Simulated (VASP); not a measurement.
Data:

```
CrPd3
1.0
    3.89088     0.00000     0.00000
    0.00000     3.89088     0.00000
    0.00000     0.00000     3.89088
Cr Pd
1 3
Cartesian
  0.00000   0.00000   0.00000
  0.00000   1.94544   1.94544
  1.94544   0.00000   1.94544
  1.94544   1.94544   0.00000
```

Calculation: PBEsol GGA, VASP's PBE PAW potentials (set 64) (plane waves; VASP). Run with 300 eV cut-off, 9×9×9 Γ-centred mesh, Gaussian smearing of 0.27 eV, potentials Cr_pv Pd.

At this cut-off the stress carries a Pulay error, which pulls relaxed volumes low. Energy and stress use the plane-wave basis of the starting cell. The run has a spin-polarised start. Other spin orders were not tried in this run.

**Question.** The ions, cell shape and volume are relaxed. Predict the relaxed structure.

**Answer.** 
```
CrPd3
1.0
    3.83447     0.00000     0.00000
    0.00000     3.83447     0.00000
    0.00000     0.00000     3.83447
Cr Pd
1 3
Direct
  0.00000   0.00000   0.00000
  0.00000   0.50000   0.50000
  0.50000   0.00000   0.50000
  0.50000   0.50000   0.00000
```
Space group Pm-3m (221), at a tolerance of 0.03 Å. The cell ends with 2.65 μB, on the sites 2.73 -0.07 -0.07 -0.07 μB.

**Question.** How do energy and volume change from the first to the last step?

**Answer.** The energy (σ→0) changes by -17.6 meV/atom and the volume by -4.3 %, in 3 ionic steps.

```
step  E(σ→0) (eV)  max force (eV/Å)  pressure (GPa)  volume (Å³)
----  -----------  ----------------  --------------  -----------
1        -28.3172             0.000           -7.40        58.90
2        -28.2880             0.000           12.28        53.29
3        -28.3876             0.000           -0.10        56.38
```

The structure comes from a computed database's CrPd3 entry; how it stands against other phases isn't given here. This run relaxes it. Symmetry was kept, so distortions that lower it aren't found. The run is one of a series of settings (EDIFFG = -0.01, IBRION = 2, ISIF = 3, NSW = 50 against the base run), some of them coarse on purpose.
